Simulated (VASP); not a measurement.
VASP runs on Ga (space group Cmce) share one base input (PBE GGA, plane waves, VASP's PBE PAW potentials (set 64)) and change the settings named in each case.

File POSCAR:
```
Ga
1
    2.2600000000    -3.8300000000     0.0000000000
    2.2600000000     3.8300000000     0.0000000000
    0.0000000000     0.0000000000     4.5300000000
Ga
4
Direct
  0.1549000000   0.8451000000   0.9190000000
  0.3451000000   0.6549000000   0.4190000000
  0.6549000000   0.3451000000   0.5810000000
  0.8451000000   0.1549000000   0.0810000000
```

### KPOINTS
```
Regular mesh
0
gamma
4 4 4
0 0 0
```

**INCAR**
```
SYSTEM = Ga
PREC = Accurate
ENCUT = 300
EDIFF = 1E-6
NELM = 100
ALGO = Normal
LREAL = .FALSE.
LASPH = .TRUE.
ISMEAR = -1
SIGMA = 0.1
GGA = PE
LMAXMIX = 4
LWAVE = .FALSE.
LCHARG = .FALSE.
ISIF = 2
```

POTCAR, in this order: Ga_d (PBE.64 set). Program: vasp_std.

| change | E(σ→0) (eV/atom) | pressure (GPa) | largest force (eV/Å) | −TS (eV) |
|---|---|---|---|---|
| base run | -2.9239 | 1.98 | 0.256 | -0.0351 |
| GGA removed, POTCAR Ga_d (LDA.64 set) | -3.6158 | ? | ? | ? |
| GGA_COMPAT = .FALSE., LNONCOLLINEAR = .TRUE., LSORBIT = .TRUE., MAGMOM = 0.0 0.0 0.0 0.0 0.0 0.0 0.0 0.0 0.0 0.0 0.0 0.0, program vasp_ncl | -2.9297 | ? | 0.256 | ? |
| KPOINTS 2×2×2 Γ-centred mesh | -2.5058 | 6.07 | 0.821 | -0.0837 |

Question: Fill in the missing entries.

Answer: 
- GGA removed, POTCAR Ga_d (LDA.64 set), pressure (GPa): -3.53
- GGA removed, POTCAR Ga_d (LDA.64 set), largest force (eV/Å): 0.303
- GGA removed, POTCAR Ga_d (LDA.64 set), −TS (eV): -0.0335
- GGA_COMPAT = .FALSE., LNONCOLLINEAR = .TRUE., LSORBIT = .TRUE., MAGMOM = 0.0 0.0 0.0 0.0 0.0 0.0 0.0 0.0 0.0 0.0 0.0 0.0, program vasp_ncl, pressure (GPa): 2.00
- GGA_COMPAT = .FALSE., LNONCOLLINEAR = .TRUE., LSORBIT = .TRUE., MAGMOM = 0.0 0.0 0.0 0.0 0.0 0.0 0.0 0.0 0.0 0.0 0.0 0.0, program vasp_ncl, −TS (eV): -0.0347

Energies of different potentials or functionals have different zeros.  At 300 eV the pressure can carry a Pulay error. No mesh denser than 4×4×4 was run, and energy, pressure and forces change strongly from 2×2×2 to 4×4×4, so their absolute values can still carry a sizeable k-mesh error.

Left out are runs that ran out of time, are held back, or changed the cell or the kind of run, fixed moments of cells without a moment, rows past the twelfth, gaps on odd meshes, pressures of charged cells and columns that move by less than the noise.

The structure is α-Ga. The cell was not relaxed at this level, and the forces left on its atoms can come from both the geometry and the coarse mesh.
